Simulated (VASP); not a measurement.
These are RPBE GGA, VASP's PBE PAW potentials (set 64) (plane waves; VASP) values and carry that method's errors.

VASP ran on this input.

### KPOINTS
```
k-points along high-symmetry lines
15
Line-mode
Reciprocal
  0.000000   0.000000   0.000000 ! GAMMA
  0.500000   0.000000   0.500000 ! X

  0.500000   0.000000   0.500000 ! X
  0.625000   0.250000   0.625000 ! U

  0.375000   0.375000   0.750000 ! K
  0.000000   0.000000   0.000000 ! GAMMA

  0.000000   0.000000   0.000000 ! GAMMA
  0.500000   0.500000   0.500000 ! L

  0.500000   0.500000   0.500000 ! L
  0.500000   0.250000   0.750000 ! W

  0.500000   0.250000   0.750000 ! W
  0.500000   0.000000   0.500000 ! X
```

**POSCAR**
```
NbN
1
    0.0000000000     2.2193156701     2.2193156701
    2.2193156701     0.0000000000     2.2193156701
    2.2193156701     2.2193156701     0.0000000000
Nb N
1 1
Direct
  0.0000000000   0.0000000000   0.0000000000
  0.5000000000   0.5000000000   0.5000000000
```

INCAR:
```
SYSTEM = NbN
PREC = Accurate
ENCUT = 520
EDIFF = 1E-7
NELM = 100
ALGO = Normal
LREAL = .FALSE.
LASPH = .TRUE.
ISMEAR = 0
SIGMA = 0.05
GGA = RP
LMAXMIX = 4
LWAVE = .FALSE.
LCHARG = .FALSE.
LORBIT = 11
ICHARG = 11
```

POTCAR, in this order: Nb_sv N (PBE.64 set). Program: vasp_std. Read from the step before: CHGCAR.

Output of the run:

OSZICAR:
```
       N       E                     dE             d eps       ncg     rms          rms(c)
DAV:   1     0.170442999139E+03    0.17044E+03   -0.10520E+04  2340   0.145E+03
DAV:   2    -0.824584898082E+01   -0.17869E+03   -0.17261E+03  2710   0.499E+02
DAV:   3    -0.173098433668E+02   -0.90640E+01   -0.86975E+01  3447   0.928E+01
DAV:   4    -0.178075416305E+02   -0.49770E+00   -0.49464E+00  3326   0.212E+01
DAV:   5    -0.178316321996E+02   -0.24091E-01   -0.24063E-01  3667   0.355E+00
DAV:   6    -0.178322888103E+02   -0.65661E-03   -0.65661E-03  3290   0.449E-01
DAV:   7    -0.178322987560E+02   -0.99457E-05   -0.99457E-05  3377   0.469E-02
DAV:   8    -0.178322989380E+02   -0.18207E-06   -0.18138E-06  2515   0.671E-03
DAV:   9    -0.178322989541E+02   -0.16041E-07   -0.15397E-07  2381   0.171E-03
   1 F= -.17832299E+02 E0= -.17831899E+02  d E =-.799318E-03
```

### OUTCAR
```
 val. band max:       12.8440075834   @ k =   0.2143   0.2143   0.2143

 cond. band min:      12.8873721023   @ k =   0.1339   0.1339   0.2679



 k-point     1 :       0.0000    0.0000    0.0000
  band No.  band energies     occupation
      1     -42.8604      2.00000
      2     -18.5413      2.00000
      3     -18.5413      2.00000
      4     -18.5413      2.00000
      5      -3.8931      2.00000
      6      10.3498      2.00000
      7      10.3498      2.00000
      8      10.3498      2.00000
      9      11.6712      2.00000
     10      11.6712      2.00000
     11      11.6712      2.00000
     12      13.4583      0.00000
     13      13.4583      0.00000

 k-point     2 :       0.0357    0.0000    0.0357
  band No.  band energies     occupation
      1     -42.8584      2.00000
      2     -18.5534      2.00000
      3     -18.5451      2.00000
      4     -18.5451      2.00000
      5      -3.8580      2.00000
      6      10.0190      2.00000
      7      10.2434      2.00000
      8      10.2434      2.00000
      9      11.6171      2.00000
     10      11.8348      2.00000
     11      11.8348      2.00000
     12      13.4759      0.00000
     13      13.7680      0.00000

 k-point     3 :       0.0714    0.0000    0.0714
  band No.  band energies     occupation
      1     -42.8526      2.00000
      2     -18.5890      2.00000
      3     -18.5564      2.00000
      4     -18.5564      2.00000
      5      -3.7575      2.00000
      6       9.3023      2.00000
      7      10.0225      2.00000
      8      10.0225      2.00000
      9      11.4621      2.00000
     10      12.2244      2.00000
     11      12.2244      2.00000
     12      13.5283      0.00000
     13      14.3892      0.00000

 k-point     4 :       0.1071    0.0000    0.1071
  band No.  band energies     occupation
      1     -42.8434      2.00000
      2     -18.6449      2.00000
      3     -18.5746      2.00000
      4     -18.5746      2.00000
...
```

The density is held fixed in this step, so its total energy and stress have no physical meaning.

The compound is NbN in the rock salt structure, the cubic δ form, which competes with hexagonal ones. It was relaxed first.
